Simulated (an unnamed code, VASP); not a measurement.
# InAs: VASP beside the unnamed code

Aim: how closely do two programs agree when they are given the same cell, functional and k mesh? The cell is generated by rule, not measured, and may not be a known phase. Of the first pair: The structure shown is the start of the unnamed-code relaxation below; VASP solves that cell, so the two are compared at the walk's first step.

Calculated with the unnamed code; plane waves, with VASP 6.6.1 beside it; PBE.

### Step 1. Starting point

Symmetry: R3m, No. 160, trigonal system. Conventional cell: a = 4.398 Å, b = 4.398 Å, c = 10.685 Å, α = 90.00°, β = 90.00°, γ = 120.00°. In has 4 As at 2.67 to 2.69 Å nearest. Nearest to As lie 4 In at 2.67 to 2.69 Å. Farther neighbours are not listed.

### Step 2. The unnamed code: relaxation, PBE

The unnamed code runs on its default PAW (the set named soft_2) files.

The two programs are compared at the cell with which this relaxation starts, whose forces are those of its first step.

Input file input.yaml:

```yaml
crystal:
  lattice:
    - [4.398, 0.0, 0.0]
    - [-2.199, 3.8087797258, 0.0]
    - [0.0, 0.0, 10.6853715259]
  atoms:
    - { symbol: In, position: [0.0, 0.0, 0.0] }
    - { symbol: As, position: [0.0, 0.0, 0.25] }
    - { symbol: In, position: [0.3333333333, 0.6666666667, 0.3333333333] }
    - { symbol: As, position: [0.3333333333, 0.6666666667, 0.5833333333] }
    - { symbol: In, position: [0.6666666667, 0.3333333333, 0.6666666667] }
    - { symbol: As, position: [0.6666666667, 0.3333333333, 0.9166666667] }
kpoints:
  mp_grid: { grid: [6, 6, 2] }
scf:
  occupations: { method: fixed }
  max_iter: 120
hamiltonian:
  xc: pbe
output: {}
relax:
  f_tol: 0.01
  max_steps: 40
  cell: { fix: [a, b, angles] }
```

The run is started by

```bash
> dft run input.yaml --threads 4 --pin off --max-ram 10240MiB --backend cpu --events-out ev --progress --plain --runs-dir out
```

Numbers of over 12 decimals in the logs are rounded to 6 here.

Output:

```text
Engine: dft, aarch64-unknown-linux-gnu
Pseudopotentials: kind: paw
Pseudopotential: In, paw, valence charge 13, recommended cutoff 420 eV (normal), In.paw
Pseudopotential: As, paw, valence charge 15, recommended cutoff 420 eV (normal), As.paw
Functional definition: PBE
  parameter kappa = 0.804
  parameter beta = 0.066725
  exchange = pbe_x(kappa = kappa, mu = beta*pi^2/3)
  correlation = pbe_c(beta = beta)
Crystal: 6 atoms, lattice volume = 178.991 Å³
Basis set: ecut = 420 eV, 3521 PW (Γ), exchange–correlation on 60×60×144 points (8 copies of the dense FFT grid, shifted against one another)
Bands: 51, of which v1, the nominal top of the filled ones, is band 42 counted from 1 (41 counted from 0)
Symmetry: 18 space group operations
Space group: R3m (ITA 160), of the structure as read, at distance tolerance 5.6e-5 Å
k-points: 14 of 72 (time reversal used)
Non-local potential: In, projectors of the file, l = 0: 2, l = 1: 2, l = 2: 2, l = 3: 2
Non-local potential: As, projectors of the file, l = 0: 2, l = 1: 2, l = 2: 3, l = 3: 1
PAW form: soft (Blöchl's): semilocal exchange-correlation on the pseudo side does not see the compensation charge
PAW one-centre angular grid: In, 590 points (default); XC on 64 Gauss nodes
PAW one-centre angular grid: As, 590 points (default); XC on 64 Gauss nodes
Initial density: superposition of atomic densities (neutral atoms: chi_scale 0, normalization atom), corrected by the library's trained network
Initial wavefunctions: pseudopotential atomic-orbital guess
Functional: x = pbe(κ = 0.804, μ = 0.219515), c = pbe(β = 0.066725)
SCF iter   1: F=—  HF=-31363.386866 eV  |F-HF|=—  |Δ(HF+E_count)|=         —  Δρ=2.44e-3  dr2=2.36e-2  ethr=1.77e-3  ⟨swp⟩=4.9  Hψ=2241  notcnv=0  defer=84
preconditioner: auto → Resta (q_TF=auto, 2.405 Å⁻¹)  ε∞=3.2  [insulator: Δε(μ)=0.017 eV  Ē_g=13.735 eV  n_scr=38 (ndim 8)  ℏωp=20.4 eV  f_vac=0.127  ε∞_Penn≈3.2]
SCF iter   2: F=—  HF=-31363.377120 eV  |F-HF|=—  |Δ(HF+E_count)|=   9.75e-3  Δρ=1.16e-3  dr2=4.34e-3  ethr=2.81e-5  ⟨swp⟩=2.0  Hψ=1218  notcnv=0  defer=91
SCF iter   3: F=—  HF=-31363.376614 eV  |F-HF|=—  |Δ(HF+E_count)|=   5.06e-4  Δρ=3.96e-4  dr2=5.22e-4  ethr=5.16e-6  ⟨swp⟩=3.0  Hψ=1072  notcnv=0  defer=92
SCF iter   4: F=—  HF=-31363.376803 eV  |F-HF|=—  |Δ(HF+E_count)|=   1.89e-4  Δρ=1.83e-4  dr2=9.80e-5  ethr=6.21e-7  ⟨swp⟩=2.0  Hψ=813  notcnv=0  defer=92
SCF iter   5: F=—  HF=-31363.376912 eV  |F-HF|=—  |Δ(HF+E_count)|=   1.09e-4  Δρ=4.45e-5  dr2=3.85e-6  ethr=1.17e-7  ⟨swp⟩=3.0  Hψ=1247  notcnv=0  defer=75
SCF iter   6: F=—  HF=-31363.376916 eV  |F-HF|=—  |Δ(HF+E_count)|=   3.92e-6  Δρ=2.29e-5  dr2=6.68e-7  ethr=4.58e-9  ⟨swp⟩=2.0  Hψ=1248  notcnv=0  defer=53
automatic band count: iteration 6 solves 49 bands in place of 51: the levels show a gap, and the empty bands left out lie too high to hold charge; the band table lists the bands solved (type scf.n_extra_bands for more)
SCF iter   7: F=-31363.376917 eV  HF=-31363.376917 eV  |F-HF|=3.92e-9  |Δ(HF+E_count)|=   9.94e-7  Δρ=6.05e-6  dr2=5.05e-8  ethr=1.19e-10  ⟨swp⟩=3.0  Hψ=2674  notcnv=0
SCF 1 converged in 7 iterations: F = -31363.376917 eV  dr2 = 5.05e-8
  greatest PAW one-centre occupation: 0.999 electrons in one spin orbital (limit 2), on the As atom at site 5 (counted from 0), in its partial waves of l = 2
relax step   1: F+E_penalty+E_count = -31363.37691724 eV  Δ(F+E_penalty+E_count) = +0.000e0 eV  max|allowed force component| = 7.726e-2 eV/Å  Δτ_max = 0.0000 Å  P = -0.322 GPa  Ω = 178.991 Å³  fix = [a, b, alpha, beta, gamma]  reactions: a -0.528, b -0.528 GPa  (7 SCF iters, dr2 threshold 1.00e-7 eV, accepted)
[...]
relax step   2: F+E_penalty+E_count = -31363.37750380 eV  Δ(F+E_penalty+E_count) = -5.866e-4 eV  max|allowed force component| = 5.945e-2 eV/Å  Δτ_max = 0.0122 Å  P = -0.170 GPa  Ω = 178.373 Å³  energy of the carried Pulay correction = +1.189e-4 eV  fix = [a, b, alpha, beta, gamma]  reactions: a -0.248, b -0.248 GPa  (5 SCF iters, dr2 threshold 3.73e-7 eV, accepted)
[...]
relax step   3: F+E_penalty+E_count = -31363.37842516 eV  Δ(F+E_penalty+E_count) = -9.214e-4 eV  max|allowed force component| = 2.893e-4 eV/Å  Δτ_max = 0.0055 Å  P = -0.247 GPa  Ω = 178.678 Å³  energy of the carried Pulay correction = +6.008e-5 eV  fix = [a, b, alpha, beta, gamma]  reactions: a -0.376, b -0.376 GPa  (4 SCF iters, dr2 threshold 2.21e-7 eV, accepted)
[...]
relax step   4: F+E_penalty+E_count = -31363.37837111 eV  Δ(F+E_penalty+E_count) = +5.405e-5 eV  max|allowed force component| = 3.398e-4 eV/Å  Δτ_max = 0.0000 Å  P = -0.246 GPa  Ω = 178.678 Å³  fix = [a, b, alpha, beta, gamma]  reactions: a -0.376, b -0.376 GPa  stress off target by 1.27e-2 GPa on what of the cell is left free  SCF on the basis re-selected at this cell (its energy is not comparable with the rows above)  (5 SCF iters)
basis re-selected at this cell: Δ(F+E_penalty+E_count) = +5.405e-5 eV, ΔP = +0.000 GPa vs the last step (what re-selecting the basis moved, of the pressure what is left beyond the Pulay correction that the steps carried, after the strain that the cell walked since its last selection, with what the two solves' SCF thresholds leave and, on support functions, any second-order correction that the steps lacked; it is no m [...]
SCF converged after 5 iterations
Free energy (F): -31363.378371 eV
Harris-Foulkes:  -31363.378371 eV  (|F-HF|=4.37e-11)
Internal energy: -31363.378371 eV  (E = F + TS)
E sigma→0 (E₀):  -31363.378371 eV
Fermi energy:    6.871140 eV
--- Per-component energies (eV) ---
  E_band       = -1004.362669
  E_kinetic    = 1035.443369
  E_local      = -10122.816093  (includes V_loc(G=0)·N_el)
  E_nonlocal   = -910.187503
  E_hartree    = 4871.172561
  E_xc         = -881.400409
  E_vxc        = -532.823884  (∫ρ·V_xc dr)
  E_paw        = -17971.749240  (= ΣΔE_a)
  E_vpaw       = -216.323982  (= ΣTr[D̂ρ^β])
  E_aug_tail   = 0.000103  (compensation charges beyond the density's cutoff)
  E_ewald      = -7383.841158
  E_smearing   = -0.000000  (= −TS)
  E_closure    = -0.000000  (closes the sum)
  Σ components = -31363.378371   (vs F -31363.378371, Δ=0.00e0)
--- Forces (eV/Å), atoms counted from 1 ---
  atom   1  In    -0.00000000     0.00000000     0.00033948
  atom   2  As    -0.00000000    -0.00000000    -0.00034014
  atom   3  In     0.00000000     0.00000000     0.00033948
  atom   4  As    -0.00000000    -0.00000000    -0.00034014
  atom   5  In    -0.00000000     0.00000000     0.00033948
  atom   6  As     0.00000000    -0.00000000    -0.00034014
  max |Σ_I F_I| component: 1.99e-6 eV/Å
--- Stress (GPa, compression-positive) ---
       -0.376109       0.000000       0.000000
        0.000000      -0.376109       0.000000
       -0.000000       0.000000       0.012739
  P = ⅓ Tr σ = -0.2465 GPa (-2.465 kbar)
--- Relaxed structure (3 steps of the walk, 3 accepted, 1 SCFs on fresh bases) ---
  F+E_penalty+E_count = -31363.37837111 eV   max|allowed force component| = 3.398e-4 eV/Å   (the final SCF, on the basis selected at the relaxed cell)
  cell:  # Å, volume = 178.6784 Å³
    - [4.398000, 0, 0]
    - [-2.199000, 3.808780, 0]
    - [0, 0, 10.666722]
  atoms:
    - { symbol: In, position: [-1.135091359832879e-19, 0, -0.000631215] }
    - { symbol: As, position: [1.1350913598328798e-19, 0, 0.250631] }
    - { symbol: In, position: [0.333333, 0.666667, 0.332702] }
    - { symbol: As, position: [0.333333, 0.666667, 0.583965] }
    - { symbol: In, position: [0.666667, 0.333333, 0.666035] }
    - { symbol: As, position: [0.666667, 0.333333, 0.917298] }
```

It took 11 s on 4 threads of Arm Neoverse V1, shared host; peak memory 0.53 GiB.

The column dr2 measures how far the density is from self-consistency, as an energy; F and HF (Harris–Foulkes) agree once it is small.

### Step 3. VASP: single point, PBE, start cell, pair 1

The same cell, functional and mesh now go to VASP, with its own data sets.

Lines of VASP's logs that name or quote its potential files are left out.

Input file INCAR:

```
SYSTEM = InAs
PREC = Accurate
ENCUT = 400
EDIFF = 1E-06
NELM = 120
ISMEAR = 0
SIGMA = 0.01
LREAL = .FALSE.
ALGO = Normal
GGA = PE
NBANDS = 33
LORBIT = 11
LWAVE = .FALSE.
LCHARG = .FALSE.
ISIF = 2
LASPH = .TRUE.
GGA_COMPAT = .FALSE.
KPAR = 2
```

Input file POSCAR:

```
InAs
1.0
    4.3980000000      0.0000000000      0.0000000000
   -2.1990000000      3.8087800000      0.0000000000
    0.0000000000      0.0000000000     10.6853720000
In As
3 3
Direct
    0.0000000000      0.0000000000      0.0000000000
    0.3333332458      0.6666664916      0.3333333645
    0.6666666229      0.3333332458      0.6666666355
    0.0000000000      0.0000000000      0.2500000000
    0.3333332458      0.6666664916      0.5833332709
    0.6666666229      0.3333332458      0.9166666355
```

Input file KPOINTS:

```
Automatic mesh
0
Gamma
6 6 2
0 0 0
```

PAW data sets: In_d and As (PBE family, release 64).

The run is started by

```bash
> mpirun -np 2 vasp_std
```

Output:

```text
[banner, memory and clock lines left out]
running    2 mpi-ranks, on    1 nodes
 distrk:  each k-point on    1 cores,    2 groups
 distr:  one band on    1 cores,    1 groups

 POSCAR found type information on POSCAR InAs
 POSCAR found :  2 types and       6 ions
 LDA part: xc-table for (Slater+PW92), standard interpolation
 POSCAR, INCAR and KPOINTS ok, starting setup
 FFT: planning ... GRIDC
 FFT: planning ... GRID_SOFT
 FFT: planning ... GRID
 WAVECAR not read
 entering main loop
       N       E                     dE             d eps       ncg     rms          rms(c)
DAV:   1     0.444699945413E+03    0.44470E+03   -0.21042E+04   924   0.148E+03
DAV:   2     0.274420982640E+02   -0.41726E+03   -0.40996E+03   945   0.390E+02
DAV:   3    -0.215729549240E+02   -0.49015E+02   -0.48153E+02  1150   0.158E+02
DAV:   4    -0.237829450885E+02   -0.22100E+01   -0.22051E+01  1079   0.359E+01
DAV:   5    -0.238887225621E+02   -0.10578E+00   -0.10576E+00  1447   0.691E+00    0.716E+00
DAV:   6    -0.231697306247E+02    0.71899E+00   -0.15882E+00  1247   0.139E+01    0.385E+00
DAV:   7    -0.231287975467E+02    0.40933E-01   -0.70041E-01  1418   0.432E+00    0.105E+00
DAV:   8    -0.231268885936E+02    0.19090E-02   -0.82264E-02  1258   0.289E+00    0.453E-01
DAV:   9    -0.231279117373E+02   -0.10231E-02   -0.90199E-03  1380   0.117E+00    0.182E-01
DAV:  10    -0.231286080214E+02   -0.69628E-03   -0.11334E-03  1148   0.245E-01    0.662E-02
DAV:  11    -0.231288162021E+02   -0.20818E-03   -0.40613E-04  1255   0.165E-01    0.347E-02
DAV:  12    -0.231288158398E+02    0.36230E-06   -0.35029E-05  1380   0.500E-02    0.107E-02
DAV:  13    -0.231288224999E+02   -0.66601E-05   -0.18808E-05   878   0.164E-02    0.895E-03
DAV:  14    -0.231288217843E+02    0.71561E-06   -0.18506E-06   797   0.902E-03
   1 F= -.23128822E+02 E0= -.23128751E+02  d E =-.142425E-03
```

(Part 1 of 2 ends here.)

[Lines on the potential files, build, host, timing and source positions are cut from VASP's logs without a mark.]

[Logs are printed without paths, hosts, clocks, repeated set-up lines and the standing remarks that a program may print on its own settings, such as how far it seeks lower states.]

[Hosts, paths, dates, database ids (printed as entryN), source tags and the programs' standing remarks are cut or masked in the printed files.]

[VASP runs that did not converge can be left out without a line of their own.]
